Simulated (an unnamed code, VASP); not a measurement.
# TiTe2 in two plane-wave programs, part 2 of 2

One calculation is typed for both programs; each brings its own data sets. How far apart do they land? The cell is taken from a series of runs on this material, whose earlier steps may have relaxed, scaled, displaced or heated it; both programs get it as it stands.

VASP 6.6.1 and the unnamed code.

So far: Starting point; VASP: zone-centre phonons, LDA.

### Step 3. The unnamed code: zone-centre phonons, LDA

Level of this step: the unnamed code beside VASP: Kohn-Sham DFT, plane waves, LDA (unnamed code).

The unnamed code runs on its PAW soft_1 files.

The same cell, functional (in two slightly different forms), mesh and smearing now go to the unnamed code, which takes its cutoff from its data sets.

Contents of input.yaml:

```yaml
crystal:
  lattice:
    - [3.6289399246, 0.0, 0.0]
    - [-1.8144699623, 3.1427541635, 0.0]
    - [0.0, 0.0, 30.424]
  atoms:
    - { symbol: Ti, position: [0.0, 0.0, 0.328687878] }
    - { symbol: Te, position: [0.3333333333, 0.6666666667, 0.3857238736] }
    - { symbol: Te, position: [0.6666666667, 0.3333333333, 0.2716518824] }
  periodic: [true, true, false]
kpoints:
  mp_grid: { grid: [18, 18, 1] }
hamiltonian:
  xc: lda
  pseudopotentials: { kind: paw, paw: { folder: soft_1 }, xc_functional: pbe }
scf:
  occupations: { method: methfessel_paxton, width: 0.2 }
output:
  eigenvalues: true
phonons:
  method: dfpt
```

Command:

```
$ dft run input.yaml --threads 4 --pin off --max-ram 16384MiB --backend cpu --events-out ev --progress --plain --runs-dir out
```

Numbers of over 12 decimals in the logs are rounded to 6 here.

Log:

```text
Warning: crystal.symmetry: narrowed to the stabiliser of the run's FFT grids — unitary ops 12 → 6. A phonons.method: dfpt run fills in the rows of the dynamical matrix that it does not solve by its symmetry operations, which is exact only for operations that map its FFT grids onto themselves: filled in by any other, the frequencies could depend on the order in which like atoms are typed, or, by more than the grids' own error, on where the crystal sits among the grids' points. Excluded: 6 operations. The run can therefore solve more perturbations, solve them on more k-points, or both, and cost more. [rest of the remark cut]
Engine: dft, aarch64-unknown-linux-gnu
Pseudopotentials: kind: paw
Pseudopotential: Ti, paw, valence charge 12, recommended cutoff 420 eV (normal), soft_1/Ti.paw
Pseudopotential: Te, paw, valence charge 16, recommended cutoff 420 eV (normal), soft_1/Te.paw
Functional definition: SPW92
  exchange = slater_x
  correlation = pw_c
Crystal: 3 atoms, lattice volume = 346.982 Å³
Basis set: ecut = 420 eV, 6653 PW (Γ), exchange–correlation on 50×50×432 points (8 copies of the dense FFT grid, shifted against one another)
Bands: 27, of which v1, the nominal top of the filled ones, is band 22 counted from 1 (21 counted from 0)
Symmetry: 12 space group operations
k-points: 91 of 324 (irreducible under 2 space group operations, time reversal used)
Non-local potential: Ti, projectors of the file, l = 0: 3, l = 1: 2, l = 2: 3, l = 3: 1
Non-local potential: Te, projectors of the file, l = 0: 2, l = 1: 2, l = 2: 2, l = 3: 1
PAW form: soft (Blöchl's): semilocal exchange-correlation on the pseudo side does not see the compensation charge
PAW frozen core: Ti, regenerated for the run's functional, and the local potential with it (the file was generated under x = pbe(κ = 0.804, μ = 0.219515), c = pbe(β = 0.066725))
PAW frozen core: Te, regenerated for the run's functional, and the local potential with it (the file was generated under x = pbe(κ = 0.804, μ = 0.219515), c = pbe(β = 0.066725))
PAW one-centre angular grid: Ti, 590 points (default); XC on 64 Gauss nodes
PAW one-centre angular grid: Te, 590 points (default); XC on 64 Gauss nodes
Initial density: superposition of atomic densities (neutral atoms: chi_scale 0, normalization atom)
Initial wavefunctions: pseudopotential atomic-orbital guess
Functional: x = slater, c = lda
SCF iter   1: F=—  HF=-16107.322127 eV  |F-HF|=—  |Δ(HF+E_count)|=         —  Δρ=1.38e-2  dr2=2.63e0  ethr=3.10e-3  ⟨swp⟩=13.9  Hψ=17804  notcnv=0
preconditioner: auto → LDOS  [metal: Δε(μ)=0.076 eV  Ē_g=6.467 eV  σ=0.200 eV  W_gap=0.30  n_scr=18 (ndim 8)  ℏωp=8.0 eV  f_vac=0.743  D(μ)=1.32/eV (n_scr^D=8)  β→1.0]
SCF iter   2: F=—  HF=-16107.852764 eV  |F-HF|=—  |Δ(HF+E_count)|=   5.31e-1  S|Δr|=    0.00e0  Δρ=1.81e-2  dr2=7.40e0  ethr=3.10e-3  ⟨swp⟩=5.4  Hψ=6944  notcnv=0  defer=1  recentre
SCF iter   3: F=—  HF=-16106.824845 eV  |F-HF|=—  |Δ(HF+E_count)|=    1.03e0  S|Δr|=    0.00e0  Δρ=4.08e-3  dr2=1.73e-1  ethr=3.10e-3  ⟨swp⟩=4.6  Hψ=6755  notcnv=0  defer=1
SCF iter   4: F=—  HF=-16106.788268 eV  |F-HF|=—  |Δ(HF+E_count)|=   3.66e-2  S|Δr|=    0.00e0  Δρ=8.69e-4  dr2=4.71e-3  ethr=3.92e-4  ⟨swp⟩=2.7  Hψ=4239  notcnv=0  defer=1
SCF iter   5: F=—  HF=-16106.787124 eV  |F-HF|=—  |Δ(HF+E_count)|=   1.14e-3  S|Δr|=    0.00e0  Δρ=2.05e-4  dr2=1.59e-4  ethr=1.07e-5  ⟨swp⟩=3.7  Hψ=5218  notcnv=0  defer=1
SCF iter   6: F=—  HF=-16106.787132 eV  |F-HF|=—  |Δ(HF+E_count)|=   8.35e-6  S|Δr|=    0.00e0  Δρ=4.68e-5  dr2=5.30e-6  ethr=3.60e-7  ⟨swp⟩=3.4  Hψ=5343  notcnv=0  defer=1
SCF iter   7: F=—  HF=-16106.787144 eV  |F-HF|=—  |Δ(HF+E_count)|=   1.23e-5  S|Δr|=    0.00e0  Δρ=1.70e-5  dr2=1.26e-6  ethr=1.21e-8  ⟨swp⟩=3.4  Hψ=5308  notcnv=0  defer=1
SCF iter   8: F=—  HF=-16106.787213 eV  |F-HF|=—  |Δ(HF+E_count)|=   6.89e-5  S|Δr|=    0.00e0  Δρ=2.19e-6  dr2=1.25e-8  ethr=2.86e-9  ⟨swp⟩=3.5  Hψ=5319  notcnv=0  defer=1
SCF iter   9: F=—  HF=-16106.787213 eV  |F-HF|=—  |Δ(HF+E_count)|=   3.92e-8  S|Δr|=    0.00e0  Δρ=5.30e-7  dr2=9.18e-10  ethr=2.84e-11  ⟨swp⟩=3.6  Hψ=5681  notcnv=0  defer=1
SCF iter  10: F=—  HF=-16106.787213 eV  |F-HF|=—  |Δ(HF+E_count)|=   7.50e-9  S|Δr|=    0.00e0  Δρ=1.27e-7  dr2=6.24e-11  ethr=2.09e-12  ⟨swp⟩=3.1  Hψ=5220  notcnv=0  defer=1
SCF iter  11: F=-16106.787213 eV  HF=-16106.787213 eV  |F-HF|=3.09e-11  |Δ(HF+E_count)|=   1.42e-9  S|Δr|=    0.00e0  Δρ=1.91e-8  dr2=1.82e-12  ethr=1.00e-12  ⟨swp⟩=15.6  Hψ=19153  notcnv=0
SCF 1 converged in 11 iterations: F = -16106.787213 eV  dr2 = 1.82e-12
  greatest PAW one-centre occupation: 0.999 electrons in one spin orbital (limit 2), on the Te atom at site 2 (counted from 0), in its partial waves of l = 2
DFPT response loops at Γ: preconditioner auto → none (partly filled bands, converged f_vac=0.749); β = 0.50; Broyden in place of MSR1
SCF converged after 11 iterations
Stability not checked: this state was not tested for a lower state beside it, because cold or Methfessel-Paxton smearing, or corrected tetrahedra, fill the levels in a way that the test cannot read (fill_not_monotonic; see scf.lower_state_search)
Free energy (F): -16106.787213 eV
Harris-Foulkes:  -16106.787213 eV  (|F-HF|=3.09e-11)
Internal energy: -16106.789223 eV  (E = F + TS)
E sigma→0 (E₀):  -16106.787716 eV
Entropy (-TS):   0.002009 eV (0.670 meV/atom)
Fermi energy:    -4.989030 eV
--- Per-component energies (eV) ---
  E_band       = -1332.756835
  E_kinetic    = 629.077477
  E_local      = -93172.969062  (includes V_loc(G=0)·N_el)
  E_nonlocal   = 209.572220
  E_hartree    = 46163.414616
  E_xc         = -359.649851
  E_vxc        = -350.894916  (∫ρ·V_xc dr)
  E_paw        = -10033.137053  (= ΣΔE_a)
  E_vpaw       = -974.371987  (= ΣTr[D̂ρ^β])
  E_aug_tail   = 0.000052  (compensation charges beyond the density's cutoff)
  E_ewald      = 40455.219143
  E_core_change = 1.683235  (= ΣΔE_core)
  E_smearing   = 0.002009  (= −TS)
  E_closure    = 0.000000  (closes the sum)
  Σ components = -16106.787213   (vs F -16106.787213, Δ=0.00e0)
--- Band table (eV; the first three rows and the last of 91) ---
  k-point 0: bands = [... 18 lower, -6.3901, -6.3901, -4.6066, -4.5146, -4.5146, -3.5029, -3.5029, -1.2307, ... 1 higher]
  k-point 1: bands = [... 18 lower, -6.3832, -6.2511, -4.7332, -4.6166, -4.5794, -3.5818, -3.4408, -1.5019, ... 1 higher]
  k-point 2: bands = [... 18 lower, -6.3676, -6.1031, -5.2875, -4.8442, -4.6125, -3.6669, -3.3334, -2.0246, ... 1 higher]
  k-point 90: bands = [... 18 lower, -7.7510, -7.3980, -7.3572, -6.7006, -4.0914, -3.8108, -3.3937, -2.8674, ... 1 higher]
--- Phonons (Γ-DFPT): 6 representative perturbations + reference, on 91 of 324 k-points (Σ response iterations 30) ---
  ASR residual: 6.804e-5 → 0.000e0 eV/Å²; symmetrization residual: 7.178e-5 eV/Å²
  The last average, over the group as it would stand without the narrowing to the FFT grids, took up to 1.747e-5 eV/Å² of the zone centre's force constants
  ASR residual per site (eV/Å²): 3.95e-5 6.80e-5 3.34e-5
  Γ frequencies (cm⁻¹): 0.00 0.00 0.00 97.04 97.04 141.04 179.87 179.87 278.82
  non-analytic LO–TO correction: not included (Born effective charges unavailable; polar crystals: no LO–TO splitting at Γ)
```

Wall time 3.1 min (4 threads of Arm Neoverse V2, shared host); peak memory 2.6 GiB.

### Step 4. Side by side

Known differences besides the potentials themselves: the unnamed code cuts the interaction across the vacuum, VASP repeats the sheet without a dipole correction; the data sets hold 44 valence electrons in the unnamed code (on its PAW soft_1 files) and 24 in VASP; the cutoff is 420 eV in the unnamed code and 500 eV in VASP; VASP's log shows a relativistic correction to its local exchange, the unnamed code's none. Total energies have different zeros and are not compared.

Compared:

```
                  quantity  unnamed  VASP  difference
optical mode 1 to 2 (cm⁻¹)    97.0   97.3     -0.28 %
     optical mode 3 (cm⁻¹)   141.0  141.0     +0.00 %
optical mode 4 to 5 (cm⁻¹)   179.9  180.8     -0.51 %
     optical mode 6 (cm⁻¹)   278.8  279.3     -0.17 %
```

Modes are paired by rising frequency, not by their patterns, so a pair may set unlike modes beside each other; they are those without the splitting of longitudinal modes. Where the cell holds vacuum, a pressure given here is an average over it and none of the material.

### Step 5. Summary of results

```json
{
 "r.m.s. difference of the optical zone-centre modes, each program's sorted by frequency (zone-centre phonons, LDA)": "0.59 cm⁻¹",
 "difference in optical mode 4 to 5 (zone-centre phonons, LDA)": "-0.5 %"
}
```

The r.m.s. difference of the optical zone-centre modes, each program's sorted by frequency is 0.59 cm⁻¹ (zone-centre phonons, LDA). The data sets hold unlike numbers of valence electrons (44 in the unnamed code and 24 in VASP), so part of the differences may come from the potentials. Among the rows given in per cent, the largest difference of the zone-centre phonons, LDA pair is in optical mode 4 to 5, -0.5 %. Such differences can come from data sets, numerical settings and the points named under the comparisons, not from the functional's error against experiment.

[Lines on the potential files, build, host, timing and source positions are cut from VASP's logs without a mark.]

[Logs are printed without paths, hosts, clocks, repeated set-up lines and the standing remarks that a program may print on its own settings, such as how far it seeks lower states.]

[Hosts, paths, dates, database ids (printed as entryN), source tags and the programs' standing remarks are cut or masked in the printed files.]

[VASP runs that did not converge can be left out without a line of their own.]
